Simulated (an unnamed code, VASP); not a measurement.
**Cross-check of Sb (zigzag Sb chain) between VASP and the unnamed code**

Aim: how closely do two programs agree when they are given the same cell, functional and k mesh? The structure shown is the end of the unnamed-code relaxation below.

Main program and level: unnamed code; plane waves, with VASP 6.6.1 beside it; PBEsol, LDA and r2SCAN.

## Step 1: Starting point

The cell holds 2 atoms: 2 Sb. Cell: a = 9.000 Å, b = 7.500 Å, c = 3.914 Å, α = 90.0°, β = 90.0°, γ = 90.0°. Vacuum lies along a and b. The structure's axis is c.

## Step 2: unnamed code: relaxation, PBEsol

The unnamed code runs on its default PAW (the set named soft_2) files.

This run makes the geometry at which the two programs are then compared.

input.yaml

```yaml
crystal:
  lattice:
    - [9.0, 0.0, 0.0]
    - [0.0, 7.5, 0.0]
    - [0.0, 0.0, 4.6637291855]
  atoms:
    - { symbol: Sb, position: [0.431118089, 0.5, 0.0], spin: 0.3 }
    - { symbol: Sb, position: [0.568881911, 0.5, 0.5], spin: 0.3 }
magnetization:
  spin_polarized: true
kpoints:
  mp_grid: { grid: [1, 1, 18] }
scf:
  occupations: { method: fermi_dirac, width: 0.05 }
hamiltonian:
  xc: pbesol
relax:
  cell: { fix: [a, b, alpha, beta, gamma] }
  max_steps: 60
```

Command:

```
> dft run input.yaml --threads 4 --pin off --max-ram 8192MiB --backend cpu --events-out ev --progress --plain --runs-dir out
```

Numbers of over 12 decimals in the logs are rounded to 6 here.

The program printed:

```text
Engine: dft, aarch64-unknown-linux-gnu
Pseudopotentials: kind: paw
Pseudopotential: Sb, paw, valence charge 15, recommended cutoff 420 eV (normal), Sb.paw
Functional definition: PBEsol
  exchange = pbesol_x
  correlation = pbesol_c
Crystal: 2 atoms, lattice volume = 314.802 Å³
Basis set: ecut = 420 eV, 6133 PW (Γ), exchange–correlation on 128×108×64 points (8 copies of the dense FFT grid, shifted against one another)
Bands: 20, of which v1, the nominal top of the filled ones, is band 15 counted from 1 (14 counted from 0)
Symmetry: 8 space group operations
Space group: Pmma (ITA 51), of the structure as read, at distance tolerance 6.8e-5 Å
Magnetic group: BNS 51.289 (UNI 387), of the structure as read, at distance tolerance 6.8e-5 Å
k-points: 10 of 18
Non-local potential: Sb, projectors of the file, l = 0: 2, l = 1: 2, l = 2: 2, l = 3: 2
PAW form: soft (Blöchl's): semilocal exchange-correlation on the pseudo side does not see the compensation charge
PAW frozen core: Sb, regenerated for the run's functional, and the local potential with it (the file was generated under x = pbe(κ = 0.804, μ = 0.219515), c = pbe(β = 0.066725))
PAW one-centre angular grid: Sb, 590 points (default); XC on 64 Gauss nodes
Initial density: superposition of atomic densities (neutral atoms: chi_scale 0, normalization atom)
Starting moments: Σ|m| = 0.6 μB on 2 of 2 sites
Initial wavefunctions: pseudopotential atomic-orbital guess
Functional: x = pbesol(κ = 0.804, μ = 0.123457), c = pbesol(β = 0.046)
iter 1 solved again at ethr=7.33e-4 eV; its pass at ethr=3.10e-3 eV (dr2=2.20e-1 eV) is discarded
SCF iter   1: F=—  HF=-12813.787837 eV  |F-HF|=—  |Δ(HF+E_count)|=         —  Δρ=7.99e-3 (↑7.99e-3 ↓7.42e-3)  dr2=2.26e-1  dr2_m=1.35e-1  M=0.097 μB ∫|m|=0.097 μB  β_m=0.30  ethr=7.33e-4  ⟨swp⟩=1.1  Hψ=2890  notcnv=0
preconditioner: auto → LDOS  [metal: Δε(μ)=0.055 eV  Ē_g=7.109 eV  σ=0.050 eV  W_gap=0.27  n_scr=38 (ndim 8)  ℏωp=6.2 eV  f_vac=0.646  D(μ)=2.15/eV (n_scr^D=8)]
spin=Collinear: LDOS preconditioning applied to the charge; magnetization (m = ρ↑ − ρ↓) channel mixes plain (no charge-response kernel on spin).
SCF iter   2: F=—  HF=-12813.760252 eV  |F-HF|=—  |Δ(HF+E_count)|=   2.76e-2  Δρ=5.48e-3 (↑5.48e-3 ↓5.44e-3)  dr2=1.21e-1  dr2_m=6.79e-2  M=0.074 μB ∫|m|=0.075 μB  β_m=0.30  ethr=7.33e-4  ⟨swp⟩=2.0  Hψ=464  notcnv=0
SCF iter   3: F=—  HF=-12813.727150 eV  |F-HF|=—  |Δ(HF+E_count)|=   3.31e-2  Δρ=3.87e-3 (↑3.16e-3 ↓3.87e-3)  dr2=7.57e-3  dr2_m=3.42e-2  M=0.053 μB ∫|m|=0.053 μB  β_m=0.30  ethr=4.02e-4  ⟨swp⟩=3.2  Hψ=660  notcnv=0
SCF iter   4: F=—  HF=-12813.734065 eV  |F-HF|=—  |Δ(HF+E_count)|=   6.92e-3  Δρ=2.45e-3 (↑2.45e-3 ↓2.45e-3)  dr2=1.79e-3  dr2_m=1.71e-2  M=0.044 μB ∫|m|=0.044 μB  β_m=0.30  ethr=2.52e-5  ⟨swp⟩=2.8  Hψ=822  notcnv=0
SCF iter   5: F=—  HF=-12813.735700 eV  |F-HF|=—  |Δ(HF+E_count)|=   1.63e-3  Δρ=1.80e-3 (↑1.80e-3 ↓1.66e-3)  dr2=2.29e-4  dr2_m=8.58e-3  M=0.036 μB ∫|m|=0.036 μB  β_m=0.30  ethr=5.95e-6  ⟨swp⟩=2.1  Hψ=561  notcnv=0
SCF iter   6: F=—  HF=-12813.736478 eV  |F-HF|=—  |Δ(HF+E_count)|=   7.78e-4  Δρ=1.22e-3 (↑1.22e-3 ↓1.22e-3)  dr2=2.60e-5  dr2_m=4.31e-3  M=0.030 μB ∫|m|=0.030 μB  β_m=0.30  ethr=7.64e-7  ⟨swp⟩=2.0  Hψ=682  notcnv=0
SCF iter   7: F=—  HF=-12813.736910 eV  |F-HF|=—  |Δ(HF+E_count)|=   4.32e-4  Δρ=8.72e-4 (↑8.63e-4 ↓8.72e-4)  dr2=6.15e-6  dr2_m=2.17e-3  M=0.025 μB ∫|m|=0.025 μB  β_m=0.30  ethr=8.67e-8  ⟨swp⟩=2.0  Hψ=511  notcnv=0
Mixer restart at iter 7: flushing history
spin-set hold released at iteration 7 (site moments contracting): the magnetisation degrees of freedom join the quasi-Newton model from the next iteration; the mixer history was flushed
SCF iter   8: F=—  HF=-12813.737132 eV  |F-HF|=—  |Δ(HF+E_count)|=   2.22e-4  Δρ=6.18e-4 (↑6.14e-4 ↓6.18e-4)  dr2=3.10e-6  dr2_m=1.10e-3  M=0.021 μB ∫|m|=0.021 μB  β_m=0.65  ethr=2.05e-8  ⟨swp⟩=2.0  Hψ=487  notcnv=0
SCF iter   9: F=—  HF=-12813.737426 eV  |F-HF|=—  |Δ(HF+E_count)|=   2.95e-4  Δρ=3.87e-5 (↑3.71e-5 ↓3.87e-5)  dr2=1.02e-7  dr2_m=4.13e-6  M=0.008 μB ∫|m|=0.008 μB  β_m=0.82  ethr=1.03e-8  ⟨swp⟩=3.8  Hψ=893  notcnv=0
SCF iter  10: F=—  HF=-12813.737447 eV  |F-HF|=—  |Δ(HF+E_count)|=   2.09e-5  Δρ=2.25e-5 (↑2.19e-5 ↓2.25e-5)  dr2=2.48e-8  dr2_m=1.42e-6  M=0.005 μB ∫|m|=0.005 μB  β_m=0.91  ethr=3.33e-10  ⟨swp⟩=6.0  Hψ=1539  notcnv=0
SCF iter  11: F=—  HF=-12813.737455 eV  |F-HF|=—  |Δ(HF+E_count)|=   7.69e-6  Δρ=3.84e-6 (↑2.91e-6 ↓3.84e-6)  dr2=5.90e-8  dr2_m=2.04e-8  M=0.001 μB ∫|m|=0.001 μB  β_m=0.87  ethr=8.26e-11  ⟨swp⟩=6.0  Hψ=1556  notcnv=0
SCF iter  12: F=—  HF=-12813.737455 eV  |F-HF|=—  |Δ(HF+E_count)|=   9.66e-8  Δρ=1.57e-6 (↑1.57e-6 ↓1.08e-6)  dr2=1.23e-8  dr2_m=2.78e-9  M=0.000 μB ∫|m|=0.000 μB  β_m=0.82  ethr=8.26e-11  ⟨swp⟩=4.7  Hψ=1217  notcnv=0
[...]
SCF 6 converged in 7 iterations: F = -12814.668091 eV  dr2 = 6.72e-10
  greatest PAW one-centre occupation: 0.997 electrons in one spin orbital (limit 2), on the Sb atom at site 1 (counted from 0), in its partial waves of l = 2
relax step   6: F+E_penalty+E_count = -12814.66809070 eV  Δ(F+E_penalty+E_count) = -4.816e-2 eV  max|allowed force component| = 6.455e-2 eV/Å  Δτ_max = 0.0025 Å  P = -0.048 GPa  Ω = 265.284 Å³  energy of the carried Pulay correction = +2.330e-3 eV  fix = [a, b, alpha, beta, gamma]  reactions: a -0.198, b +0.202 GPa  (7 SCF iters, dr2 threshold 2.00e-7 eV, accepted)
[...]
relax step   7: F+E_penalty+E_count = -12814.66868131 eV  Δ(F+E_penalty+E_count) = -5.906e-4 eV  max|allowed force component| = 1.017e-3 eV/Å  Δτ_max = 0.0006 Å  P = +0.027 GPa  Ω = 264.168 Å³  energy of the carried Pulay correction = +2.387e-3 eV  fix = [a, b, alpha, beta, gamma]  reactions: a -0.127, b +0.202 GPa  (6 SCF iters, dr2 threshold 2.00e-7 eV, accepted)
[...]
relax step   8: F+E_penalty+E_count = -12814.66710735 eV  Δ(F+E_penalty+E_count) = +1.574e-3 eV  max|allowed force component| = 4.297e-4 eV/Å  Δτ_max = 0.0000 Å  P = +0.025 GPa  Ω = 264.168 Å³  fix = [a, b, alpha, beta, gamma]  reactions: a -0.128, b +0.201 GPa  stress off target by 1.00e-3 GPa on what of the cell is left free  SCF on the basis re-selected at this cell (its energy is not comparable with the rows above)  (6 SCF iters)
basis re-selected at this cell: Δ(F+E_penalty+E_count) = +1.574e-3 eV, ΔP = -0.002 GPa vs the last step (what re-selecting the basis moved, of the pressure what is left beyond the Pulay correction that the steps carried, after the strain that the cell walked since its last selection, with what the two solves' SCF thresholds leave and, on support functions, any second-order correction that the steps lacked; it is no measure of the basis error at this ecutwfc). The dense FFT grid was sized anew with the basis: this SCF ran on 64×54×27 points, the steps before it on 64×54×32, so part of this shift can come from that change (see relax.cell in the input reference). [rest of the remark cut]
SCF converged after 6 iterations
Magnetization: 0.0000 μB (15.0000 up, 15.0000 down)
Absolute magnetization: 0.0000 μB (∫|ρ↑−ρ↓|, with the PAW one-centre terms)
Spin contamination: 0.0000 ħ² per cell (⟨S²⟩ above its minimum at these occupations)
Per-site moments (μB) at R_I (Å): [(3.5654809799269956e-8, 1.120387), (3.5654809882896686e-8, 1.120387)]
Free energy (F): -12814.667107 eV
Harris-Foulkes:  -12814.667107 eV  (|F-HF|=1.46e-11)
Internal energy: -12814.659275 eV  (E = F + TS)
E sigma→0 (E₀):  -12814.663191 eV
Entropy (-TS):   -0.007833 eV (-3.916 meV/atom)
Fermi energy:    -1.512637 eV
--- Per-component energies (eV) ---
  E_band       = -656.416117
  E_kinetic    = 413.371119
  E_local      = -7091.034783  (includes V_loc(G=0)·N_el)
  E_nonlocal   = 728.135611
  E_hartree    = 3235.432779
  E_xc         = -272.619625
  E_vxc        = -189.956153  (∫ρ·V_xc dr)
  E_paw        = -8999.086385  (= ΣΔE_a)
  E_vpaw       = -987.797352  (= ΣTr[D̂ρ^β])
  E_aug_tail   = -0.000004  (compensation charges beyond the density's cutoff)
  E_ewald      = -829.521702
  E_core_change = 0.663714  (= ΣΔE_core)
  E_smearing   = -0.007833  (= −TS)
  E_closure    = 0.000000  (closes the sum)
  Σ components = -12814.667107   (vs F -12814.667107, Δ=0.00e0)
--- Forces (eV/Å), atoms counted from 1 ---
  atom   1  Sb     0.00042971    -0.00000000     0.00000000
  atom   2  Sb    -0.00042971     0.00000000    -0.00000000
  max |Σ_I F_I| component: 0.00e0 eV/Å
--- Stress (GPa, compression-positive) ---
       -0.127984      -0.000000      -0.000000
       -0.000000       0.200826       0.000000
       -0.000000       0.000000       0.001002
  P = ⅓ Tr σ = 0.0246 GPa (0.246 kbar)
--- Relaxed structure (7 steps of the walk, 7 accepted, 1 SCFs on fresh bases) ---
  F+E_penalty+E_count = -12814.66710735 eV   max|allowed force component| = 4.297e-4 eV/Å   (the final SCF, on the basis selected at the relaxed cell)
  cell:  # Å, volume = 264.1684 Å³
    - [9.0, 0, 0]
    - [0, 7.5, 0]
    - [0, 0, 3.913605]
  atoms:
    - { symbol: Sb, position: [0.395354, 0.5, 0] }
    - { symbol: Sb, position: [0.604646, 0.5, 0.5] }
```

Run time: 28 s. Hardware: 4 threads of Arm Neoverse V2, shared host.

In the SCF lines HF is the Harris–Foulkes energy and dr2 the Hartree energy of the density residual, in eV; the loop may stop once dr2 is under the threshold and the program's other checks hold. Hψ counts applications of the Hamiltonian.

## Step 3: VASP: single point, PBEsol

The same cell, functional, mesh and smearing now go to VASP, with its own data sets.

Lines of VASP's logs that name or quote its potential files are left out.

INCAR

```
SYSTEM = Sb
PREC = Accurate
ENCUT = 500
EDIFF = 1E-06
NELM = 200
ISMEAR = -1
SIGMA = 0.05
LREAL = .FALSE.
ALGO = Normal
GGA = PS
NBANDS = 12
ISPIN = 2
MAGMOM = 0 0
LORBIT = 11
LWAVE = .FALSE.
LCHARG = .FALSE.
ISIF = 2
LASPH = .TRUE.
GGA_COMPAT = .FALSE.
KPAR = 2
```

POSCAR

```
Sb
1.0
    9.0000000000      0.0000000000      0.0000000000
    0.0000000000      7.5000000000      0.0000000000
    0.0000000000      0.0000000000      3.9136052837
Sb
2
Direct
    0.3953538585      0.5000000000      0.0000000000
    0.6046461415      0.5000000000      0.5000000000
```

KPOINTS

```
Automatic mesh
0
Gamma
1 1 18
0 0 0
```

The projector-augmented-wave data sets are Sb (PBE family, release 64).

Command:

```
> mpirun -np 2 vasp_std
```

The program printed:

```text
[banner, memory and clock lines left out]
running    2 mpi-ranks, on    1 nodes
 distrk:  each k-point on    1 cores,    2 groups
 distr:  one band on    1 cores,    1 groups

 POSCAR found type information on POSCAR Sb
 POSCAR found :  1 types and       2 ions
|                                                                             |
|               ----> ADVICE to this user running VASP <----                  |
|                                                                             |
|     You enforced a specific xc type in the INCAR file but a different       |
|     [... a line on the potential file left out ...]
|     I HOPE YOU KNOW WHAT YOU ARE DOING!                                     |
|                                                                             |

 LDA part: xc-table for (Slater+PW92), standard interpolation
 POSCAR, INCAR and KPOINTS ok, starting setup
 FFT: planning ... GRIDC
 FFT: planning ... GRID_SOFT
 FFT: planning ... GRID
 WAVECAR not read
 entering main loop
       N       E                     dE             d eps       ncg     rms          rms(c)
DAV:   1     0.457961944467E+02    0.45796E+02   -0.26344E+03   480   0.514E+02
DAV:   2    -0.332579503628E+01   -0.49122E+02   -0.47306E+02   664   0.860E+01
DAV:   3    -0.764593411269E+01   -0.43201E+01   -0.43007E+01   616   0.303E+01
DAV:   4    -0.774187356751E+01   -0.95939E-01   -0.95911E-01   548   0.567E+00
DAV:   5    -0.774547367414E+01   -0.36001E-02   -0.36001E-02   668   0.126E+00    0.291E+00
DAV:   6    -0.764982679936E+01    0.95647E-01   -0.56197E-02   536   0.106E+00    0.172E+00
DAV:   7    -0.759302521270E+01    0.56802E-01   -0.12309E-01   536   0.153E+00    0.163E-01
DAV:   8    -0.759387040460E+01   -0.84519E-03   -0.58342E-03   532   0.441E-01    0.987E-02
DAV:   9    -0.759418725190E+01   -0.31685E-03   -0.46050E-04   500   0.122E-01    0.512E-02
DAV:  10    -0.759464277292E+01   -0.45552E-03   -0.11463E-04   496   0.602E-02    0.240E-02
DAV:  11    -0.759522562183E+01   -0.58285E-03   -0.22593E-04   480   0.836E-02    0.129E-02
DAV:  12    -0.759551469771E+01   -0.28908E-03   -0.11307E-04   480   0.600E-02    0.430E-03
DAV:  13    -0.759557171000E+01   -0.57012E-04   -0.17099E-05   480   0.246E-02    0.402E-03
DAV:  14    -0.759558924426E+01   -0.17534E-04   -0.60332E-06   488   0.145E-02    0.180E-03
DAV:  15    -0.759559272391E+01   -0.34796E-05   -0.12367E-06   500   0.699E-03    0.880E-04
DAV:  16    -0.759559322009E+01   -0.49618E-06   -0.15398E-07   508   0.263E-03
   1 F= -.75955932E+01 E0= -.75916795E+01  d E =-.782741E-02  mag=    -0.0000
```

Hardware: 2 MPI ranks of Intel Xeon Platinum 8375C at 2.90GHz (Ice Lake), shared host.

Parts of OUTCAR (step 3):

```text
ion  position               nearest neighbor table
   1  0.395  0.500  0.000-   2 2.72   2 2.72
   2  0.605  0.500  0.500-   1 2.72   1 2.72

  LATTYP: Found a simple orthorhombic cell.
 ALAT       =     3.9136052837
 B/A-ratio  =     1.9163915255
 C/A-ratio  =     2.2996698307

 Subroutine GETGRP returns: Found  8 space group operations
 (whereof  4 operations were pure point group operations)

The static configuration has the point symmetry C_2v.
 The point group associated with its full space group is D_2h.

 Found     10 irreducible k-points:

   k-points           NKPTS =     10   k-points in BZ     NKDIM =     10   number of bands    NBANDS=     12

   dimension x,y,z NGX =    70 NGY =   56 NGZ =   30
   dimension x,y,z NGXF=   140 NGYF=  112 NGZF=   60

   ENCUT  =  500.0 eV  36.75 Ry    6.06 a.u.  16.41 13.67  7.14*2*pi/ulx,y,z

   NELECT =      10.0000    total number of electrons

 k-points in reciprocal lattice and weights: Automatic mesh
   0.00000000  0.00000000  0.00000000       0.056
   0.00000000  0.00000000  0.05555556       0.111
   0.00000000  0.00000000  0.11111111       0.111
   0.00000000  0.00000000  0.16666667       0.111
   0.00000000  0.00000000  0.22222222       0.111
   0.00000000  0.00000000  0.27777778       0.111
   0.00000000  0.00000000  0.33333333       0.111
   0.00000000  0.00000000  0.38888889       0.111
   0.00000000  0.00000000  0.44444444       0.111
   0.00000000  0.00000000  0.50000000       0.056

 average (electrostatic) potential at core
       1 -94.1184       2 -94.1184

 E-fermi :  -2.1664

 spin component 1
 k-point     1 :       0.0000    0.0000    0.0000
  band No.  band energies     occupation
      1     -13.0083      1.00000
      2      -8.4663      1.00000
      3      -4.1715      1.00000
      4      -2.9689      1.00000
      5      -2.8334      1.00000
      6      -0.7947      0.00000
      7       0.2217      0.00000
      8       1.4114      0.00000
      9       2.1325      0.00000
     10       2.7042      0.00000
    ...

 k-point     2 :       0.0000    0.0000    0.0556
  band No.  band energies     occupation
      1     -12.9781      1.00000
      2      -8.4735      1.00000
      3      -4.1436      1.00000
      4      -3.0846      1.00000
      5      -2.9628      1.00000
      6      -0.7946      0.00000
      7       0.5216      0.00000
      8       1.4113      0.00000
      9       1.9355      0.00000
     10       2.7958      0.00000
    ...

 k-point     3 :       0.0000    0.0000    0.1111
  band No.  band energies     occupation
      1     -12.8877      1.00000
      2      -8.5021      1.00000
      3      -4.0602      1.00000
      4      -3.6284      1.00000
      5      -2.9511      1.00000
      6      -0.7985      0.00000
      7       1.1968      0.00000
      8       1.2558      0.00000
      9       1.7094      0.00000
     10       2.9540      0.00000
    ...

 k-point     4 :       0.0000    0.0000    0.1667
  band No.  band energies     occupation
      1     -12.7376      1.00000
      2      -8.5731      1.00000
      3      -4.2027      1.00000
      4      -3.9224      1.00000
      5      -2.9547      1.00000
      6      -0.8192      0.00000
      7       0.8190      0.00000
      8       1.7833      0.00000
      9       1.9263      0.00000
     10       3.1424      0.00000
    ...

 k-point     5 :       0.0000    0.0000    0.2222
  band No.  band energies     occupation
      1     -12.5287      1.00000
      2      -8.7190      1.00000
      3      -4.6720      1.00000
      4      -3.7321      1.00000
      5      -3.0101      1.00000
      6      -0.8774      0.00000
      7       0.4064      0.00000
      8       1.9722      0.00000
      9       2.4480      0.00000
     10       3.3751      0.00000
    ...

 k-point     6 :       0.0000    0.0000    0.2778
  band No.  band energies     occupation
      1     -12.2626      1.00000
      2      -8.9686      1.00000
      3      -4.9667      1.00000
      4      -3.4925      1.00000
      5      -3.1594      1.00000
      6      -0.9973      0.00000
      7       0.1491      0.00000
      8       2.2294      0.00000
      9       2.5602      0.00000
     10       3.6604      0.00000
    ...

  Total        0.0107311      0.3278849      0.1357922      0.0000000      0.0000000      0.0000000
  in kB        0.0650838      1.9886170      0.8235777      0.0000000      0.0000000      0.0000000
  external PRESSURE =       0.9590928 kB  Pullay stress =       0.0000000 kB

  energy-cutoff  :      500.00
  volume of cell :      264.17
      direct lattice vectors                 reciprocal lattice vectors
     9.000000000  0.000000000  0.000000000     0.111111111  0.000000000  0.000000000
     0.000000000  7.500000000  0.000000000     0.000000000  0.133333333  0.000000000
     0.000000000  0.000000000  3.913605284     0.000000000  0.000000000  0.255518870

 POSITION                                       TOTAL-FORCE (eV/Angst)
 -----------------------------------------------------------------------------------
      3.55818      3.75000      0.00000        -0.119675      0.000000      0.000000
      5.44182      3.75000      1.95680         0.119675      0.000000      0.000000
 -----------------------------------------------------------------------------------
    total drift:                                0.000000     -0.000000     -0.000000

  FREE ENERGIE OF THE ION-ELECTRON SYSTEM (eV)
  ---------------------------------------------------
  free  energy   TOTEN  =        -7.5955932201 eV

  energy  without entropy=       -7.5877658099  energy(sigma->0) =       -7.59167952

 total charge
# of ion       s       p       d       tot
------------------------------------------
    1        1.213   1.182   0.026   2.421
    2        1.213   1.182   0.026   2.421
--------------------------------------------------
tot          2.426   2.365   0.051   4.842

 magnetization (x)
# of ion       s       p       d       tot
------------------------------------------
    1       -0.000  -0.000   0.000  -0.000
    2       -0.000  -0.000   0.000  -0.000
--------------------------------------------------
tot         -0.000  -0.000   0.000  -0.000

[... 6 further parts left out ...]
```

## Step 4: Side by side

Known differences besides the potentials themselves: the data sets hold 30 valence electrons in the unnamed code (on its default PAW (the set named soft_2) files) and 10 in VASP; the cutoff is 420 eV in the unnamed code and 500 eV in VASP; the unnamed code makes its cores anew for this functional, VASP keeps those of its PBE data sets; the unnamed code's pressure holds a Pulay correction, VASP's none. Total energies have different zeros and are not compared.

Both answers:

```tsv
quantity	unnamed code	VASP	difference
pressure (GPa)	0.02	0.10	-0.07
```

Forces (eV/Å; atoms numbered as in POSCAR):

```tsv
atom	unnamed code x, y, z	VASP x, y, z
Sb1	0.000, 0.000, 0.000	-0.120, 0.000, 0.000
Sb2	0.000, 0.000, 0.000	0.120, 0.000, 0.000
```

The forces differ by 69 meV/Å r.m.s., where the r.m.s. force is 0.000 eV/Å in the unnamed code and 0.069 eV/Å in VASP: the atoms lie near their places of rest in the unnamed code, so a percentage would say little (all taken over all components).

(Continued in part 2 of 2.)

[Lines on the potential files, build, host, timing and source positions are cut from VASP's logs without a mark.]

[Logs are printed without paths, hosts, clocks, repeated set-up lines and the standing remarks that a program may print on its own settings, such as how far it seeks lower states.]

[Hosts, paths, dates, database ids (printed as entryN), source tags and the programs' standing remarks are cut or masked in the printed files.]

[VASP runs that did not converge can be left out without a line of their own.]
